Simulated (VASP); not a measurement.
Calculation: PBE GGA with D3 dispersion (zero damping), VASP's PBE PAW potentials (set 64) (plane waves; VASP).

A VASP calculation is set up with these files.

### KPOINTS
```
k-points along high-symmetry lines
15
Line-mode
Reciprocal
  0.000000   0.000000   0.000000 ! GAMMA
  0.500000   0.000000   0.500000 ! X

  0.500000   0.000000   0.500000 ! X
  0.625000   0.250000   0.625000 ! U

  0.375000   0.375000   0.750000 ! K
  0.000000   0.000000   0.000000 ! GAMMA

  0.000000   0.000000   0.000000 ! GAMMA
  0.500000   0.500000   0.500000 ! L

  0.500000   0.500000   0.500000 ! L
  0.500000   0.250000   0.750000 ! W

  0.500000   0.250000   0.750000 ! W
  0.500000   0.000000   0.500000 ! X
```

**INCAR**
```
! general
SYSTEM  =  Na2S
PREC    =  Accurate
ENCUT   =  520   ! plane-wave cut-off (eV)
LREAL   =  .FALSE.   ! projection in real space or not
LASPH   =  .TRUE.   ! aspherical one-centre terms
ICHARG  =  11   ! fixed density

! electronic loop
EDIFF   =  1E-7
NELM    =  100   ! most electronic steps
ALGO    =  Normal   ! blocked Davidson

! smearing
ISMEAR  =  0   ! Gaussian
SIGMA   =  0.05

! functional
GGA     =  PE
IVDW    =  11

! output
LWAVE   =  .FALSE.
LCHARG  =  .FALSE.
LORBIT  =  11   ! lm-projected
```

File POSCAR:
```
Na2S
1
    0.0000000000     3.2213024103     3.2213024103
    3.2213024103     0.0000000000     3.2213024103
    3.2213024103     3.2213024103     0.0000000000
Na S
2 1
Direct
  0.2500000000   0.2500000000   0.2500000000
  0.7500000000   0.7500000000   0.7500000000
  1.0000000000   0.0000000000   0.0000000000
```

POTCAR, in this order: Na_pv S (PBE.64 set). Program: vasp_std. Read from the step before: CHGCAR.

The resulting files:

OUTCAR:
```
 ion  position               nearest neighbor table
   1  0.250  0.250  0.250-   3 2.79   3 2.79   3 2.79   3 2.79
   2  0.750  0.750  0.750-   3 2.79   3 2.79   3 2.79   3 2.79
   3  0.000  0.000  0.000-   2 2.79   2 2.79   2 2.79   1 2.79   2 2.79   1 2.79   1 2.79   1 2.79
  LATTYP: Found a face centered cubic cell.
 ALAT       =     6.4426048206
 Subroutine PRICEL returns:
 Original cell was already a primitive cell.
 Subroutine GETGRP returns: Found 48 space group operations
The static configuration has the point symmetry O_h .
The dynamic configuration has the point symmetry O_h .
 Subroutine INISYM returns: Found 48 space group operations
   k-points           NKPTS =     90   k-points in BZ     NKDIM =     90   number of bands    NBANDS=     14
   number of dos      NEDOS =    301   number of ions     NIONS =      3
   total plane-waves  NPLWV =  46656
   dimension x,y,z NGX =    36 NGY =   36 NGZ =   36
   dimension x,y,z NGXF=    72 NGYF=   72 NGZF=   72
   ions per type =               2   1
   PREC   = accura    normal or accurate (medium, high low for compatibility)
   ISTART =      0    job   : 0-new  1-cont  2-samecut
   ICHARG =     11    charge: 1-file 2-atom 10-const
   ISPIN  =      1    spin polarized calculation?
   LNONCOLLINEAR =      F non collinear calculations
   LSORBIT =      F    spin-orbit coupling
   INIWAV =      1    electr: 0-lowe 1-rand  2-diag
...
```

File OSZICAR:
```
       N       E                     dE             d eps       ncg     rms          rms(c)
DAV:   1     0.141908369285E+03    0.14191E+03   -0.10719E+04  2520   0.151E+03
DAV:   2     0.894011133728E+00   -0.14101E+03   -0.13886E+03  2700   0.370E+02
DAV:   3    -0.944042735946E+01   -0.10334E+02   -0.10063E+02  3246   0.976E+01
DAV:   4    -0.962934133698E+01   -0.18891E+00   -0.18878E+00  2922   0.140E+01
DAV:   5    -0.963311784360E+01   -0.37765E-02   -0.37760E-02  3296   0.204E+00
DAV:   6    -0.963326270284E+01   -0.14486E-03   -0.14486E-03  3008   0.376E-01
DAV:   7    -0.963327199790E+01   -0.92951E-05   -0.92951E-05  3558   0.906E-02
DAV:   8    -0.963327244010E+01   -0.44220E-06   -0.44219E-06  3070   0.173E-02
DAV:   9    -0.963327246351E+01   -0.23412E-07   -0.23422E-07  2642   0.357E-03
   1 F= -.10257413E+02 E0= -.10257413E+02  d E =-.317961E-11
```

File OUTCAR:
```
 val. band max:        0.3873608617   @ k =   0.0000   0.0000   0.0000

 cond. band min:       3.0259441892   @ k =   0.0000   0.0000   0.0000



 k-point     1 :       0.0000    0.0000    0.0000
  band No.  band energies     occupation
      1     -21.7606      2.00000
      2     -21.7606      2.00000
      3     -21.7606      2.00000
      4     -21.6987      2.00000
      5     -21.6987      2.00000
      6     -21.6987      2.00000
      7      -9.8187      2.00000
      8       0.3874      2.00000
      9       0.3874      2.00000
     10       0.3874      2.00000
     11       3.0259      0.00000
     12       8.2871      0.00000
     13       8.2871      0.00000
     14       8.2871      0.00000

 k-point     2 :       0.0357    0.0000    0.0357
  band No.  band energies     occupation
      1     -21.7608      2.00000
      2     -21.7608      2.00000
      3     -21.7596      2.00000
      4     -21.6999      2.00000
      5     -21.6986      2.00000
      6     -21.6986      2.00000
      7      -9.8143      2.00000
      8       0.3454      2.00000
      9       0.3807      2.00000
     10       0.3807      2.00000
     11       3.0885      0.00000
     12       8.2551      0.00000
     13       8.3056      0.00000
     14       8.3056      0.00000

 k-point     3 :       0.0714    0.0000    0.0714
  band No.  band energies     occupation
      1     -21.7613      2.00000
      2     -21.7613      2.00000
      3     -21.7568      2.00000
      4     -21.7034      2.00000
      5     -21.6983      2.00000
      6     -21.6983      2.00000
      7      -9.8012      2.00000
      8       0.2315      2.00000
      9       0.3611      2.00000
     10       0.3611      2.00000
     11       3.2627      0.00000
     12       8.1635      0.00000
     13       8.3605      0.00000
     14       8.3605      0.00000

 k-point     4 :       0.1071    0.0000    0.1071
  band No.  band energies     occupation
      1     -21.7621      2.00000
...
```

The density is held fixed in this step, so its total energy and stress have no physical meaning.

The compound is Na2S in the antifluorite structure. It was relaxed first.
